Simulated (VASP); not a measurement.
Computed with PBEsol GGA, VASP's PBE PAW potentials (set 64) (plane waves; VASP 6.6.1).

Input for VASP

File KPOINTS:
```
Automatic mesh
0
Gamma
11 11 11
0 0 0
```

INCAR:
```
ALGO = Normal   # blocked Davidson
LCHARG = .FALSE.
IBRION = 2
LWAVE = .FALSE.
ENCUT = 400   # plane-wave cut-off (eV)
LASPH = .TRUE.   # aspherical one-centre terms
NELM = 100   # most electronic steps
NSW = 60
SIGMA = 0.1   # width (eV)
EDIFF = 1E-6   # SCF stop (eV)
SYSTEM = TmS
EDIFFG = -0.01   # ionic stop
PREC = Accurate
LREAL = .FALSE.
GGA = PS   # PBEsol
ISIF = 3
LMAXMIX = 6   # l cut-off of mixed one-centre charges
ISMEAR = 1
```

File POSCAR:
```
TmS
1
   -0.0000000000     2.6800779339     2.6800779339
    2.6800779339     0.0000000000     2.6800779339
    2.6800779339     2.6800779339     0.0000000000
Tm S
1 1
Direct
  0.5000000000   0.5000000000   0.5000000000
  0.0000000000   0.0000000000   0.0000000000
```

POTCAR, in this order: Tm_3 S (PBE.64 set). Program: vasp_std.

What VASP printed:

File OUTCAR:
```
 ion  position               nearest neighbor table
   1  0.500  0.500  0.500-   2 2.68   2 2.68   2 2.68   2 2.68   2 2.68   2 2.68
   2  0.000  0.000  0.000-   1 2.68   1 2.68   1 2.68   1 2.68   1 2.68   1 2.68
  LATTYP: Found a face centered cubic cell.
 ALAT       =     5.3601558678
 Subroutine PRICEL returns:
 Original cell was already a primitive cell.
 Subroutine GETGRP returns: Found 48 space group operations
The static configuration has the point symmetry O_h .
The dynamic configuration has the point symmetry O_h .
 Subroutine INISYM returns: Found 48 space group operations
 Subroutine IBZKPT returns following result:
 Found     56 irreducible k-points:

 Following reciprocal coordinates:
            Coordinates               Weight
  0.000000  0.000000  0.000000      1.000000
  0.090909  0.000000  0.000000      8.000000
  0.181818  0.000000  0.000000      8.000000
  0.272727  0.000000  0.000000      8.000000
  0.363636  0.000000  0.000000      8.000000
  0.454545  0.000000  0.000000      8.000000
  0.090909  0.090909  0.000000      6.000000
  0.181818  0.090909  0.000000     24.000000
  0.272727  0.090909  0.000000     24.000000
...
```

OSZICAR:
```
       N       E                     dE             d eps       ncg     rms          rms(c)
DAV:   1     0.553595908851E+02    0.55360E+02   -0.55856E+03  1240   0.101E+03
DAV:   2    -0.833139539547E+01   -0.63691E+02   -0.59230E+02  1582   0.285E+02
DAV:   3    -0.133394258235E+02   -0.50080E+01   -0.47796E+01  1932   0.546E+01
DAV:   4    -0.135071681970E+02   -0.16774E+00   -0.16523E+00  1959   0.783E+00
DAV:   5    -0.135107230605E+02   -0.35549E-02   -0.34216E-02  1720   0.992E-01    0.231E+01
DAV:   6    -0.133844778332E+02    0.12625E+00   -0.43268E-01  1985   0.497E+00    0.148E+01
DAV:   7    -0.134059880865E+02   -0.21510E-01   -0.14321E-01  2053   0.350E+00    0.133E+00
DAV:   8    -0.133995875393E+02    0.64005E-02   -0.34804E-02  1974   0.143E+00    0.219E-01
DAV:   9    -0.133996036365E+02   -0.16097E-04   -0.85141E-04  1584   0.276E-01    0.130E-01
DAV:  10    -0.133996046563E+02   -0.10198E-05   -0.45771E-05  2072   0.681E-02    0.445E-02
DAV:  11    -0.133996038011E+02    0.85523E-06   -0.12608E-05  2015   0.274E-02    0.346E-02
DAV:  12    -0.133996032376E+02    0.56346E-06   -0.16575E-06  1029   0.124E-02
   1 F= -.13399603E+02 E0= -.13399709E+02  d E =-.133996E+02
```

### OUTCAR
```
------------------------ aborting loop because EDIFF is reached ----------------------------------------
  FORCE on cell =-STRESS in cart. coord.  units (eV):
  Direction    XX          YY          ZZ          XY          YZ          ZX
  --------------------------------------------------------------------------------------
  Total       -0.0003111     -0.0003111     -0.0003111      0.0000000      0.0000000      0.0000000
  in kB       -0.0129450     -0.0129450     -0.0129450      0.0000000      0.0000000      0.0000000
  external PRESSURE =      -0.0129450 kB  Pullay stress =       0.0000000 kB
  volume of cell :       38.50
      direct lattice vectors                 reciprocal lattice vectors
     0.000000000  2.680077934  2.680077934    -0.186561739  0.186561739  0.186561739
     2.680077934  0.000000000  2.680077934     0.186561739 -0.186561739  0.186561739
     2.680077934  2.680077934  0.000000000     0.186561739  0.186561739 -0.186561739
  FREE ENERGIE OF THE ION-ELECTRON SYSTEM (eV)
  ---------------------------------------------------
  free  energy   TOTEN  =       -13.3996032376 eV

  energy  without entropy=      -13.3999200097  energy(sigma->0) =      -13.39970883

 reached required accuracy - stopping structural energy minimisation
```
(Selected blocks of OUTCAR.)

The 4f electrons are frozen in the core of the lanthanide potential, so 4f levels, which can set the real gap, and their magnetism are missing.

The structure comes from a computed database's TmS entry (Fm-3m); how it stands against other phases isn't given here. It was relaxed first. The start is the result of an earlier pass. The electron count is odd and the run is not spin-polarised, which forces a metal.
